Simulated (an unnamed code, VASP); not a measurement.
# Be4Sb2Se in two plane-wave programs, part 2 of 2

Aim: how closely do two programs agree when they are given the same cell, functional and k mesh? The cell is generated by rule, not measured, and may not be a known phase. The cell is taken from a series of runs on this material, whose earlier steps may have relaxed, scaled, displaced or heated it; both programs get it as it stands.

VASP 6.6.1 and the unnamed code.

So far: Starting point; VASP: relaxation of cell and atoms, LDA.

The structure was built from a prototype and need not be the compound's stable phase.

### Step 3. The unnamed code: relaxation of cell and atoms, LDA

Level of this step: the unnamed code beside VASP: Kohn-Sham DFT, plane waves, LDA (unnamed code).

Unnamed-code runs on norm-conserving files, of PseudoDojo where its log says so.

The same cell, functional (in two slightly different forms), mesh and smearing now go to the unnamed code, which takes its cutoff from its data sets.

File input.yaml:

```yaml
crystal:
  lattice:
    - [-1.8993650027, 5.6737709972, 2.7823010131]
    - [1.8993650027, -5.6737709972, 2.7823010131]
    - [1.8993650027, 5.6737709972, -2.7823010131]
  atoms:
    - { symbol: Be, position: [0.9869271197, 0.4869271197, 0.5] }
    - { symbol: Be, position: [0.7266262845, 0.7266262845, 0.0] }
    - { symbol: Be, position: [0.1204080038, 0.7765142284, 0.3438937755] }
    - { symbol: Be, position: [0.4326204529, 0.7765142284, 0.6561062245] }
    - { symbol: Sb, position: [0.1667214644, 0.003366821, 0.1633546434] }
    - { symbol: Sb, position: [0.8400121776, 0.003366821, 0.8366453566] }
    - { symbol: Se, position: [0.5089350466, 0.0089350466, 0.5] }
kpoints:
  mp_grid: { grid: [12, 12, 12] }
hamiltonian:
  xc: lda
  pseudopotentials: { kind: nc }
scf:
  occupations: { method: methfessel_paxton, width: 0.2 }
output:
  forces: true
  stress: true
  eigenvalues: true
relax:
  adjacent_minimum: "off"
  f_tol: 0.001
  max_steps: 60
  cell: { stress_tol: 0.01 }
```

Started as:

```sh
$ dft run input.yaml --threads 8 --pin off --max-ram 14336MiB --backend cpu --events-out ev --progress --plain --runs-dir out
```

Numbers of over 12 decimals in the logs are rounded to 6 here.

What it wrote:

```text
basis.fft_grid_basis auto: the FFT boxes are laid along the combinations [[1, 1, 0], [0, 1, 1], [0, 0, 1]] of the cell's own vectors, 5.565, 3.799 and 6.599 Å long. The dense box has 64×45×75 points. Along the cell's own vectors, as sized, it would have 75×75×75, 1.95 times as many. Of the 4 symmetry operations that the crystal satisfies within crystal.symmetry.tolerance (time reversal apart; of a slab, those that ke [...]
Engine: dft, x86_64-unknown-linux-gnu
Pseudopotentials: kind: nc
Pseudopotential: Be, nc, valence charge 4, recommended cutoff 1197.300995 eV (normal), Be.nc.paw (PseudoDojo's, or run here from an input of PseudoDojo's: the run reads no file of this project's for it)
Pseudopotential: Sb, nc, valence charge 15, recommended cutoff 1142.878222 eV (normal), Sb.nc.paw (PseudoDojo's, or run here from an input of PseudoDojo's: the run reads no file of this project's for it)
Pseudopotential: Se, nc, valence charge 16, recommended cutoff 1170.089609 eV (normal), Se.nc.paw (PseudoDojo's, or run here from an input of PseudoDojo's: the run reads no file of this project's for it)
Functional definition: SPW92
  exchange = slater_x
  correlation = pw_c
Crystal: 7 atoms, lattice volume = 119.935 Å³
Basis set: ecut = 1197.300995 eV, 11281 PW (Γ), FFT grids on a1+a2, a2+a3, a3
Bands: 38, of which v1, the nominal top of the filled ones, is band 31 counted from 1 (30 counted from 0)
Symmetry: 4 space group operations
Space group: Imm2 (ITA 44), of the structure as read, at distance tolerance 4.9e-5 Å
k-points: 280 of 1728 (time reversal used)
Non-local potential: Be, projectors of the file, l = 0: 2, l = 1: 2
Non-local potential: Sb, projectors of the file, l = 0: 2, l = 1: 2, l = 2: 2
Non-local potential: Se, projectors of the file, l = 0: 2, l = 1: 2, l = 2: 2
Initial density: superposition of atomic densities (chi_scale 0.1, normalization cell, long waves kept (reshape's long-wave potential 0.07 eV rms))
Initial wavefunctions: pseudopotential atomic-orbital guess
Functional: x = slater, c = lda
SCF iter   1: F=—  HF=-9742.124676 eV  |F-HF|=—  |Δ(HF+E_count)|=         —  Δρ=5.59e-2  dr2=8.38e0  ethr=3.10e-3  ⟨swp⟩=9.5  Hψ=56685  notcnv=0
preconditioner: auto → Kerker (q_TF=auto, 2.444 Å⁻¹)  [metal: Δε(μ)=0.012 eV  Ē_g=8.590 eV  σ=0.200 eV  W_gap=0.05  n_scr=34 (ndim 8)  ℏωp=16.6 eV  f_vac=0.000  D(μ)=0.55/eV (n_scr^D=0)]
SCF iter   2: F=—  HF=-9740.320489 eV  |F-HF|=—  |Δ(HF+E_count)|=    1.80e0  S|Δr|=    0.00e0  Δρ=3.17e-2  dr2=3.04e0  ethr=3.10e-3  ⟨swp⟩=3.0  Hψ=19119  notcnv=0  defer=461
SCF iter   3: F=—  HF=-9739.343420 eV  |F-HF|=—  |Δ(HF+E_count)|=   9.77e-1  S|Δr|=    0.00e0  Δρ=7.84e-3  dr2=2.44e-1  ethr=3.10e-3  ⟨swp⟩=4.1  Hψ=17325  notcnv=0  defer=476
SCF iter   4: F=—  HF=-9739.259507 eV  |F-HF|=—  |Δ(HF+E_count)|=   8.39e-2  S|Δr|=    0.00e0  Δρ=1.97e-3  dr2=6.06e-3  ethr=3.93e-4  ⟨swp⟩=2.4  Hψ=16949  notcnv=0  defer=434
SCF iter   5: F=—  HF=-9739.259193 eV  |F-HF|=—  |Δ(HF+E_count)|=   3.14e-4  S|Δr|=    0.00e0  Δρ=5.96e-4  dr2=9.95e-4  ethr=9.78e-6  ⟨swp⟩=2.0  Hψ=13281  notcnv=0  defer=433
SCF iter   6: F=—  HF=-9739.259068 eV  |F-HF|=—  |Δ(HF+E_count)|=   1.24e-4  S|Δr|=    0.00e0  Δρ=1.46e-4  dr2=5.13e-5  ethr=1.60e-6  ⟨swp⟩=2.0  Hψ=12926  notcnv=0  defer=433
SCF iter   7: F=—  HF=-9739.259015 eV  |F-HF|=—  |Δ(HF+E_count)|=   5.39e-5  S|Δr|=    0.00e0  Δρ=4.44e-5  dr2=4.46e-6  ethr=8.27e-8  ⟨swp⟩=2.0  Hψ=13637  notcnv=0  defer=433
SCF iter   8: F=—  HF=-9739.259015 eV  |F-HF|=—  |Δ(HF+E_count)|=   5.02e-7  S|Δr|=    0.00e0  Δρ=1.28e-5  dr2=3.58e-7  ethr=7.19e-9  ⟨swp⟩=2.4  Hψ=17738  notcnv=0  defer=433
SCF iter   9: F=-9739.259015 eV  HF=-9739.259015 eV  |F-HF|=1.64e-8  |Δ(HF+E_count)|=   2.93e-8  S|Δr|=    0.00e0  Δρ=4.53e-6  dr2=3.18e-8  ethr=1.61e-10  ⟨swp⟩=16.1  Hψ=69993  notcnv=0
SCF 1 converged in 9 iterations: F = -9739.259015 eV  dr2 = 3.18e-8
relax step   1: F+E_penalty+E_count = -9739.25901503 eV  Δ(F+E_penalty+E_count) = +0.000e0 eV  max|allowed force component| = 5.968e-4 eV/Å  Δτ_max = 0.0000 Å  P = -0.002 GPa  Ω = 119.935 Å³  (9 SCF iters, dr2 threshold 1.00e-7 eV, accepted)
Initial density: handed on by an earlier stage of this run
Initial wavefunctions: pseudopotential atomic-orbital guess (no wavefunctions were taken with the density)
iter 1 solved again at ethr=3.22e-7 eV; its pass at ethr=3.10e-3 eV (dr2=1.99e-4 eV) is discarded
SCF iter   1: F=—  HF=-9739.259055 eV  |F-HF|=—  |Δ(HF+E_count)|=         —  Δρ=5.11e-6  dr2=3.23e-8  ethr=3.22e-7  ⟨swp⟩=4.6  Hψ=94855  notcnv=0
eigensolver tolerance schedule: the retry pair's looser diagonalisation over-reported the residual by 6179.23 of it (diagonalisation noise at 1.79 of the residual, at the tolerance the schedule requests for it); recorded, not acted on — ethr = c·dr2/N_el stays at c = 1.0e-1
preconditioner: auto → Kerker (q_TF=auto, 2.444 Å⁻¹)  [metal: Δε(μ)=0.010 eV  Ē_g=8.844 eV  σ=0.200 eV  W_gap=0.04  n_scr=34 (ndim 8)  ℏωp=16.6 eV  f_vac=0.005  D(μ)=0.53/eV (n_scr^D=0)]
SCF iter   2: F=—  HF=-9739.259015 eV  |F-HF|=—  |Δ(HF+E_count)|=   4.02e-5  S|Δr|=    0.00e0  Δρ=2.65e-6  dr2=1.73e-8  ethr=5.20e-11  ⟨swp⟩=4.4  Hψ=32517  notcnv=0
SCF iter   3: F=—  HF=-9739.259015 eV  |F-HF|=—  |Δ(HF+E_count)|=   2.07e-9  S|Δr|=    0.00e0  Δρ=1.57e-6  dr2=4.20e-9  ethr=2.78e-11  ⟨swp⟩=2.0  Hψ=16653  notcnv=0
SCF iter   4: F=—  HF=-9739.259015 eV  |F-HF|=—  |Δ(HF+E_count)|=  7.86e-10  S|Δr|=    0.00e0  Δρ=8.57e-7  dr2=6.64e-10  ethr=6.78e-12  ⟨swp⟩=2.0  Hψ=12026  notcnv=0
SCF iter   5: F=—  HF=-9739.259015 eV  |F-HF|=—  |Δ(HF+E_count)|=  2.02e-10  S|Δr|=    0.00e0  Δρ=1.58e-7  dr2=2.92e-11  ethr=1.07e-12  ⟨swp⟩=2.0  Hψ=16722  notcnv=0
SCF iter   6: F=—  HF=-9739.259015 eV  |F-HF|=—  |Δ(HF+E_count)|=  1.82e-12  S|Δr|=    0.00e0  Δρ=5.46e-8  dr2=2.94e-12  ethr=1.00e-12  ⟨swp⟩=9.4  Hψ=67298  notcnv=0
SCF iter   7: F=-9739.259015 eV  HF=-9739.259015 eV  |F-HF|=7.28e-12  |Δ(HF+E_count)|=  5.46e-12  S|Δr|=    0.00e0  Δρ=1.93e-8  dr2=3.27e-13  ethr=1.00e-12  ⟨swp⟩=5.0  Hψ=41560  notcnv=0
SCF 2 converged in 7 iterations: F = -9739.259015 eV  dr2 = 3.27e-13
relax step   2: F+E_penalty+E_count = -9739.25901504 eV  Δ(F+E_penalty+E_count) = -9.788e-9 eV  max|allowed force component| = 5.930e-4 eV/Å  Δτ_max = 0.0000 Å  P = -0.002 GPa  Ω = 119.935 Å³  stress off target by 4.12e-3 GPa  SCF on the basis re-selected at this cell (its energy is not comparable with the rows above)  (7 SCF iters)
basis re-selected at this cell: Δ(F+E_penalty+E_count) = -9.788e-9 eV, ΔP = -0.000 GPa vs the last step (what re-selecting the basis moved, of the pressure what is left beyond the Pulay correction that the steps carried, after the strain that the cell walked since its last selection, with what the two solves' SCF thresholds leave and, on support functions, any second-order correction that the steps lacked; it is no m [...]
SCF converged after 7 iterations
Stability not checked: this state was not tested for a lower state beside it, because cold or Methfessel-Paxton smearing, or corrected tetrahedra, fill the levels in a way that the test cannot read (fill_not_monotonic; see scf.lower_state_search)
Free energy (F): -9739.259015 eV
Harris-Foulkes:  -9739.259015 eV  (|F-HF|=7.28e-12)
Internal energy: -9739.260752 eV  (E = F + TS)
E sigma→0 (E₀):  -9739.259449 eV
Entropy (-TS):   0.001737 eV (0.248 meV/atom)
Fermi energy:    9.357068 eV
--- Per-component energies (eV) ---
  E_band       = -1418.956770
  E_kinetic    = 5955.482768
  E_local      = -7538.716058  (includes V_loc(G=0)·N_el)
  E_nonlocal   = -3320.096190
  E_hartree    = 2516.574822
  E_xc         = -2119.122247
  E_vxc        = -1548.776939  (∫ρ·V_xc dr)
  E_ewald      = -5233.383847
  E_smearing   = 0.001737  (= −TS)
  E_closure    = 0.000000  (closes the sum)
  Σ components = -9739.259015   (vs F -9739.259015, Δ=0.00e0)
--- Forces (eV/Å), atoms counted from 1 ---
  atom   1  Be     0.00000000     0.00000000     0.00004999
  atom   2  Be     0.00000000     0.00000000     0.00029261
  atom   3  Be     0.00000000    -0.00039629    -0.00059300
  atom   4  Be     0.00000000     0.00039629    -0.00059300
  atom   5  Sb     0.00000000    -0.00000541     0.00046764
  atom   6  Sb     0.00000000     0.00000541     0.00046764
  atom   7  Se     0.00000000     0.00000000    -0.00009203
  max |Σ_I F_I| component: 1.46e-7 eV/Å
--- Stress (GPa, compression-positive) ---
       -0.004116       0.000000       0.000000
        0.000000      -0.003162       0.000000
        0.000000       0.000000      -0.000027
  P = ⅓ Tr σ = -0.0024 GPa (-0.024 kbar)
--- Band table (eV; the first three rows and the last of 280) ---
  k-point 0: bands = [... 27 lower, 8.1043, 8.7030, 8.8951, 8.8986, 10.6864, 11.2638, 11.6381, 12.0101, ... 3 higher]
  k-point 1: bands = [... 27 lower, 7.5534, 8.0461, 8.8237, 8.9059, 11.0336, 11.5599, 11.7168, 12.5910, ... 3 higher]
  k-point 2: bands = [... 27 lower, 6.6105, 7.0111, 8.2988, 8.7779, 11.4395, 11.9647, 12.2509, 13.0443, ... 3 higher]
  k-point 279: bands = [... 27 lower, 6.2593, 7.3411, 8.1181, 9.5171, 9.7720, 11.2527, 11.4927, 11.5685, ... 3 higher]
--- Relaxed structure (1 steps of the walk, 1 accepted, 1 SCFs on fresh bases) ---
  F+E_penalty+E_count = -9739.25901504 eV   max|allowed force component| = 5.930e-4 eV/Å   (the final SCF, on the basis selected at the relaxed cell)
  cell:  # Å, volume = 119.9346 Å³
    - [-1.8993650027, 5.6737709972, 2.7823010131]
    - [1.8993650027, -5.6737709972, 2.7823010131]
    - [1.8993650027, 5.6737709972, -2.7823010131]
  atoms:
    - { symbol: Be, position: [0.9869271197, 0.486927, 0.500000] }
    - { symbol: Be, position: [0.726626, 0.726626, 0.0] }
    - { symbol: Be, position: [0.120408, 0.776514228375, 0.343893775475] }
    - { symbol: Be, position: [0.432620, 0.776514, 0.656106224525] }
    - { symbol: Sb, position: [0.166721, 0.00336682, 0.1633546434] }
    - { symbol: Sb, position: [0.8400121776, 0.00336682, 0.8366453566] }
    - { symbol: Se, position: [0.508935, 0.00893505, 0.500000] }
```

Elapsed: 49 s, on 8 threads of AMD EPYC 9B45 (Zen 5), shared host; peak memory 3.6 GiB.

### Step 4. Side by side

Known differences besides the potentials themselves: the data sets hold 62 valence electrons in the unnamed code (on norm-conserving files, of PseudoDojo where its log says so) and 24 in VASP; the cutoff is 1197.3 eV in the unnamed code and 600 eV in VASP; VASP's log shows a relativistic correction to its local exchange, the unnamed code's none; the unnamed code adds a Pulay correction to the stress that steers its cell, VASP none. Total energies have different zeros and are not compared.

Both answers:

| quantity | unnamed code | VASP | difference |
| --- | --- | --- | --- |
| volume (Å³) | 119.93 | 120.55 | -0.51 % |
| edge a after relaxation, in the typed setting (Å) | 6.598 | 6.610 | -0.18 % |

### Step 5. Results

| Property | Result |
| --- | --- |
| difference in volume (relaxation of cell and atoms, LDA) | -0.51 % |

In words: The difference in volume is -0.51 % (relaxation of cell and atoms, LDA), within the 1.2 % picked in this series as the mark of a large difference, as far as the stopping tolerances let one tell. The data sets hold unlike numbers of valence electrons (62 in the unnamed code and 24 in VASP), so part of the differences may come from the potentials. 1 further pair of this series is not shown here. How closely two codes agree says nothing of how well the functional describes the real material.

[Lines on the potential files, build, host, timing and source positions are cut from VASP's logs without a mark.]

[Logs are printed without paths, hosts, clocks, repeated set-up lines and the standing remarks that a program may print on its own settings, such as how far it seeks lower states.]

[Hosts, paths, dates, database ids (printed as entryN), source tags and the programs' standing remarks are cut or masked in the printed files.]

[VASP runs that did not converge can be left out without a line of their own.]
